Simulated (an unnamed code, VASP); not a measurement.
# Zn2P4H60C25O13F24: VASP beside the unnamed code, part 2 of 2

Wanted: the spread between two codes on one cell, functional and k mesh. Of the first pair: The structure shown is the start of the unnamed-code relaxation below; VASP solves that cell, so the two are compared at the walk's first step.

VASP 6.6.1 and the unnamed code.

So far. Step 3 (VASP: single point, PBE with D4, start cell, pair 1): The run ends at a pressure of 4.09 GPa, with forces up to 5.1 eV/Å.

## 4. Comparison

Known differences besides the potentials themselves: fixed occupations in the unnamed code, narrow Gaussian smearing in VASP; the cutoff is 420 eV in the unnamed code and 520 eV in VASP (PREC = Accurate, projectors in real space). Total energies have different zeros and are not compared.

Forces on 10 of the 128 atoms, those with the largest forces and the largest differences (eV/Å; atoms numbered as in POSCAR):

| atom | unnamed code x, y, z | VASP x, y, z |
| --- | --- | --- |
| C3 | 0.210, 2.269, -1.051 | 0.133, 2.354, -0.934 |
| C4 | -0.409, -1.857, -2.741 | -0.520, -1.894, -2.834 |
| C18 | 1.207, -1.818, 3.301 | 1.224, -1.711, 3.266 |
| C25 | -2.036, 1.783, 3.428 | -2.018, 1.882, 3.389 |
| O27 | -2.659, 2.153, 1.075 | -2.563, 1.990, 0.930 |
| O28 | 2.455, 0.446, 2.847 | 2.402, 0.529, 2.923 |
| O29 | -2.793, -2.092, 1.255 | -2.768, -2.062, 1.318 |
| O33 | -3.116, -1.786, 1.808 | -3.077, -1.808, 1.767 |
| P99 | 2.479, -4.022, -2.163 | 2.429, -3.997, -2.091 |
| F114 | -0.354, 2.409, -3.158 | -0.463, 2.459, -3.181 |

The forces differ by 46 meV/Å r.m.s., which is 4.0 % of the r.m.s. force of 1.137 eV/Å (both taken over all components).

## 5. The unnamed code: relaxation, PBE with D4

This run makes the geometry at which the two programs are then compared. The cell compared in this pair holds 1327.29 Å³, against 1496.08 Å³ for the pair before.

The structure compared here is the end of the unnamed-code relaxation.

This is the run of step 2 again, met here at its other cell.

## 6. VASP: single point, PBE with D4, relaxed cell, pair 2

The same cell, functional and mesh now go to VASP, with its own data sets.

INCAR

```
SYSTEM = Zn2P4H60C25O13F24
PREC = Accurate
ENCUT = 600
EDIFF = 1E-06
NELM = 120
ISMEAR = 0
SIGMA = 0.01
LREAL = Auto
ALGO = Normal
GGA = PE
IVDW = 13
NBANDS = 320
LORBIT = 11
LWAVE = .FALSE.
LCHARG = .FALSE.
ISIF = 2
LASPH = .TRUE.
GGA_COMPAT = .FALSE.
EFERMI = MIDGAP
NCORE = 4
```

POSCAR

```
Zn2P4H60C25O13F24
1.0
   11.4937180000      0.2824610000      0.0687310000
    0.2824610000     11.0883450000      0.4535040000
    0.0687310000      0.4535040000     10.4398240000
C O H P F Zn
25 13 60 4 24 2
Direct
    0.8366700000      0.6477300000      0.8805700000
    0.7305200000      0.6806600000      0.7998100000
    0.6558500000      0.6113600000      0.6064400000
    0.4574200000      0.6637900000      0.5562600000
    0.4622400000      0.7564400000      0.4427700000
    0.5423300000      0.2341200000      0.4840100000
    0.6152800000      0.3134800000      0.2801500000
    0.6764500000      0.4215300000      0.2215600000
    0.8667700000      0.5009400000      0.2129500000
    0.3144200000      0.1564400000      0.7268400000
    0.4555800000      0.0041500000      0.8097600000
    0.4943000000      0.9385300000      0.9351600000
    0.4039800000      0.7468400000      0.9787200000
    0.0700200000      0.7675500000      0.0381900000
    0.1271700000      0.8908100000      0.2034800000
    0.2348400000      0.9468400000      0.2461200000
    0.3721500000      0.0946300000      0.1854600000
    0.2428800000      0.4532200000      0.8235200000
    0.1741000000      0.3055600000      0.9767400000
    0.0795400000      0.2183300000      0.0061500000
    0.9829500000      0.0606100000      0.9148000000
    0.8423200000      0.1368000000      0.5076200000
    0.9898900000      0.2776800000      0.5363600000
    0.0061400000      0.4015100000      0.5798900000
    0.9564800000      0.6088500000      0.5055200000
    0.7447200000      0.6160000000      0.6833200000
    0.6652800000      0.5546200000      0.5083900000
    0.5595600000      0.6700000000      0.6395600000
    0.6197600000      0.3163200000      0.4180500000
    0.7896400000      0.4188000000      0.2813600000
[... 92 atom lines left out ...]
    0.6858900000      0.2335200000      0.9903700000
    0.7110500000      0.1663800000      0.7870300000
    0.8169000000      0.3248800000      0.8465100000
    0.6712300000      0.3609700000      0.6945700000
    0.2378500000      0.9867200000      0.9642400000
    0.7655000000      0.4075000000      0.4825300000
```

KPOINTS

```
Automatic mesh
0
Gamma
1 1 1
0 0 0
```

PAW data sets: C, O, H, P, F and Zn (PBE family, release 64).

The run is started by

```bash
> mpirun -np 16 vasp_gam
```

Numbers of over 12 decimals in the logs are rounded to 6 here.

The program printed:

```text
[... set-up lines as in an earlier step ...]
 entering main loop
       N       E                     dE             d eps       ncg     rms          rms(c)
DAV:   1     0.475011995525E+04    0.47501E+04   -0.26583E+05   640   0.156E+03
DAV:   2    -0.144811844216E+03   -0.48949E+04   -0.45792E+04   760   0.381E+02
DAV:   3    -0.711158957407E+03   -0.56635E+03   -0.55896E+03   752   0.146E+02
DAV:   4    -0.730826381535E+03   -0.19667E+02   -0.19537E+02   784   0.307E+01
[...]
DAV:  17    -0.676845661294E+03    0.48659E-05   -0.17409E-05   920   0.161E-02    0.494E-03
DAV:  18    -0.676845659823E+03    0.14716E-05   -0.47780E-06   792   0.832E-03    0.299E-03
DAV:  19    -0.676845659233E+03    0.59007E-06   -0.15571E-06   576   0.570E-03
   1 F= -.68367444E+03 E0= -.68367444E+03  d E =0.000000E+00
```

Parts of OUTCAR (step 6):

```text
  FREE ENERGIE OF THE ION-ELECTRON SYSTEM (eV)
  ---------------------------------------------------
  free  energy   TOTEN  =      -683.6744368821 eV

  energy  without entropy=     -683.6744368821  energy(sigma->0) =     -683.67443688
```

The run ends at a pressure of 0.07 GPa, with forces up to 0.29 eV/Å.

## 7. Side by side

What differs besides the data sets and the points named for the pairs above, as far as they apply: the cutoff is 420 eV in the unnamed code and 600 eV in VASP (PREC = Accurate, projectors in real space). Total energies have different zeros and are not compared.

Both answers:

| quantity | unnamed code | VASP | difference |
| --- | --- | --- | --- |
| pressure (GPa) | 0.00 | 0.07 | -0.07 |
| gap on the k mesh (eV) | 4.400 | 4.395 | +0.005 |

Forces on 7 of the 128 atoms, those with the largest forces and the largest differences (eV/Å; atoms numbered as in POSCAR):

```
atom         unnamed x, y, z            VASP x, y, z
 C18   -0.002, -0.002, 0.001    0.072, 0.091, -0.045
 C19  -0.003, -0.002, -0.002    0.003, -0.064, 0.107
 O26    0.005, -0.004, 0.004    0.131, -0.005, 0.072
 O27  -0.002, -0.003, -0.008   0.005, -0.143, -0.255
 O28     0.001, 0.009, 0.000    -0.117, 0.100, 0.075
F106    -0.004, 0.001, 0.002  -0.049, -0.018, -0.118
F123    0.000, -0.001, 0.001    0.004, -0.047, 0.117
```

The forces differ by 43 meV/Å r.m.s., where the r.m.s. force is 0.004 eV/Å in the unnamed code and 0.044 eV/Å in VASP: the atoms lie near their places of rest in the unnamed code, so a percentage would say little (all taken over all components). A gap on the mesh is an upper bound, since the band edges may lie between its points.

## 8. What came out

```json
{"r.m.s. force difference (single point, PBE with D4, start cell, pair 1)": "4.0 % of the r.m.s. force", "r.m.s. force difference (single point, PBE with D4, relaxed cell, pair 2)": "43 meV/Å"}
```

What this shows: The r.m.s. force difference is 43 meV/Å (single point, PBE with D4, relaxed cell, pair 2), beyond the 12 meV/Å picked in this series as the mark of a large difference. What causes the difference of the single point, PBE with D4, start cell, pair 1 pair stays open here. What causes the difference of the single point, PBE with D4, relaxed cell, pair 2 pair stays open here. How closely two codes agree says nothing of how well the functional describes the real material.

[Lines on the potential files, build, host, timing and source positions are cut from VASP's logs without a mark.]

[Logs are printed without paths, hosts, clocks, repeated set-up lines and the standing remarks that a program may print on its own settings, such as how far it seeks lower states.]

[Hosts, paths, dates, database ids (printed as entryN), source tags and the programs' standing remarks are cut or masked in the printed files.]

[VASP runs that did not converge can be left out without a line of their own.]
